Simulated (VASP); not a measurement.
Output of a VASP run:

OSZICAR:
```
...
DAV:   4    -0.153878381154E+02    0.38386E-03   -0.14246E-03  2357   0.241E-01    0.998E-02
DAV:   5    -0.153878308612E+02    0.72541E-05   -0.88442E-05  2567   0.800E-02    0.104E-01
DAV:   6    -0.153878305855E+02    0.27569E-06   -0.43629E-06  2238   0.170E-02
   6 F= -.45944726E+01 E0= -.45943043E+01  d E =-.110097E-01
       N       E                     dE             d eps       ncg     rms          rms(c)
DAV:   1    -0.153805158774E+02    0.73150E-02   -0.14649E-02  2259   0.859E-01    0.110E-01
DAV:   2    -0.153804308769E+02    0.85000E-04   -0.90157E-04  2231   0.278E-01    0.605E-02
DAV:   3    -0.153804133870E+02    0.17490E-04   -0.47340E-05  2595   0.678E-02    0.227E-02
DAV:   4    -0.153804063606E+02    0.70264E-05   -0.24476E-05  2322   0.316E-02    0.137E-02
DAV:   5    -0.153804062120E+02    0.14858E-06   -0.15737E-06  1352   0.110E-02
   7 F= -.45946213E+01 E0= -.45944749E+01  d E =-.111583E-01
       N       E                     dE             d eps       ncg     rms          rms(c)
DAV:   1    -0.154093144859E+02   -0.28908E-01   -0.68156E-02  2357   0.201E+00    0.274E-01
DAV:   2    -0.154083047953E+02    0.10097E-02   -0.33918E-03  2399   0.547E-01    0.112E-01
DAV:   3    -0.154080999056E+02    0.20489E-03   -0.44767E-04  2420   0.188E-01    0.759E-02
DAV:   4    -0.154080524577E+02    0.47448E-04   -0.12795E-04  2497   0.858E-02    0.271E-02
DAV:   5    -0.154080473134E+02    0.51443E-05   -0.11514E-05  2455   0.256E-02    0.213E-02
DAV:   6    -0.154080470619E+02    0.25141E-06   -0.19667E-06  1234   0.110E-02
   8 F= -.45952276E+01 E0= -.45951180E+01  d E =-.606307E-03
       N       E                     dE             d eps       ncg     rms          rms(c)
DAV:   1    -0.154089901157E+02   -0.94280E-03   -0.81673E-05  2385   0.690E-02    0.118E-02
DAV:   2    -0.154089889686E+02    0.11471E-05   -0.42035E-06  2294   0.190E-02    0.478E-03
DAV:   3    -0.154089887381E+02    0.23047E-06   -0.56097E-07  1112   0.693E-03
   9 F= -.45952284E+01 E0= -.45951202E+01  d E =-.607079E-03
       N       E                     dE             d eps       ncg     rms          rms(c)
DAV:   1    -0.153997881888E+02    0.92008E-02   -0.14835E-02  2196   0.921E-01    0.115E-01
DAV:   2    -0.153994894447E+02    0.29874E-03   -0.15471E-03  2448   0.379E-01    0.753E-02
DAV:   3    -0.153994449231E+02    0.44522E-04   -0.14094E-04  2315   0.114E-01    0.282E-02
DAV:   4    -0.153994295254E+02    0.15398E-04   -0.42399E-05  2462   0.432E-02    0.144E-02
DAV:   5    -0.153994284800E+02    0.10453E-05   -0.42501E-06  2279   0.176E-02    0.143E-02
DAV:   6    -0.153994284285E+02    0.51525E-07   -0.28765E-07  1084   0.421E-03
  10 F= -.45955880E+01 E0= -.45955025E+01  d E =-.359658E-03
       N       E                     dE             d eps       ncg     rms          rms(c)
DAV:   1    -0.153853323688E+02    0.14096E-01   -0.34402E-02  2203   0.140E+00    0.173E-01
DAV:   2    -0.153846381062E+02    0.69426E-03   -0.35917E-03  2441   0.577E-01    0.117E-01
DAV:   3    -0.153845353081E+02    0.10280E-03   -0.32437E-04  2315   0.174E-01    0.426E-02
DAV:   4    -0.153844996886E+02    0.35620E-04   -0.99265E-05  2462   0.660E-02    0.229E-02
DAV:   5    -0.153844973456E+02    0.23429E-05   -0.97497E-06  2588   0.266E-02    0.225E-02
DAV:   6    -0.153844972223E+02    0.12333E-06   -0.63951E-07  1091   0.624E-03
  11 F= -.45957827E+01 E0= -.45957263E+01  d E =-.554300E-03
```

**OUTCAR**
```
------------------------ aborting loop because EDIFF is reached ----------------------------------------
  FORCE on cell =-STRESS in cart. coord.  units (eV):
  Direction    XX          YY          ZZ          XY          YZ          ZX
  --------------------------------------------------------------------------------------
  Total       10.7872768     10.7872425     10.7708462      0.0000000     -0.0000000     -0.0000000
  in kB      299.9600207    299.9590664    299.5031369      0.0000000     -0.0000000     -0.0000000
  external PRESSURE =      -0.1925920 kB  Pullay stress =     300.0000000 kB
  volume of cell :       57.62
      direct lattice vectors                 reciprocal lattice vectors
     1.928806651 -3.340785803  0.000000000     0.259227642 -0.149665387 -0.000000000
     1.928806651  3.340785803 -0.000000000     0.259227642  0.149665387 -0.000000000
     0.000000000 -0.000000000  4.470866567     0.000000000  0.000000000  0.223670285
  FREE ENERGIE OF THE ION-ELECTRON SYSTEM (eV)
  ---------------------------------------------------
  free  energy   TOTEN  =       -15.3844972223 eV

  energy  without entropy=      -15.3843282522  energy(sigma->0) =      -15.38444090
  enthalpy is  TOTEN    =        -4.5957826637 eV   P V=       10.7887145586

 reached required accuracy - stopping structural energy minimisation
```
(Selected blocks of OUTCAR.)

**POSCAR**
```
PtTe2
1
    1.9467915895    -3.3719399237     0.0000000000
    1.9467915895     3.3719399237     0.0000000000
    0.0000000000     0.0000000000     4.6119166626
Te Pt
2 1
Direct
  0.3333330000   0.6666670000   0.2834457922
  0.6666670000   0.3333330000   0.7165542078
  0.0000000000   0.0000000000   0.0000000000
```

### Question
Reconstruct the remaining input files.

### Answer
One answer among several that fit: the input of the run itself, LDA (Ceperley-Alder, Perdew-Zunger), plane waves, VASP's LDA PAW potentials (set 64).

**KPOINTS**
```
K-points
0
Gamma
9 9 7
```

**INCAR**
```
! general
SYSTEM  = PtTe2
PREC    = Accurate
ENCUT   = 500   ! plane-wave cut-off (eV)
LREAL   = .FALSE.
LASPH   = .TRUE.   ! aspherical one-centre terms

! electronic loop
EDIFF   = 1E-6   ! SCF stop (eV)
NELM    = 100
ALGO    = Normal   ! blocked Davidson
LMAXMIX = 6   ! l cut-off of mixed one-centre charges

! smearing
ISMEAR  = 1   ! Methfessel-Paxton
SIGMA   = 0.1

! ions
IBRION  = 2   ! conjugate gradients
NSW     = 40   ! most ionic steps
ISIF    = 3
EDIFFG  = -0.02   ! ionic stop
PSTRESS = 300   ! kbar

! output
LWAVE   = .FALSE.
LCHARG  = .FALSE.
```

POTCAR, in this order: Te Pt (LDA.64 set). Program: vasp_std.

Energy and stress use the plane-wave basis of the starting cell.

The compound is PtTe2 in the 1T layered structure. This run relaxes it under an external pressure of 30 GPa. Symmetry was kept, so distortions that lower it aren't found.
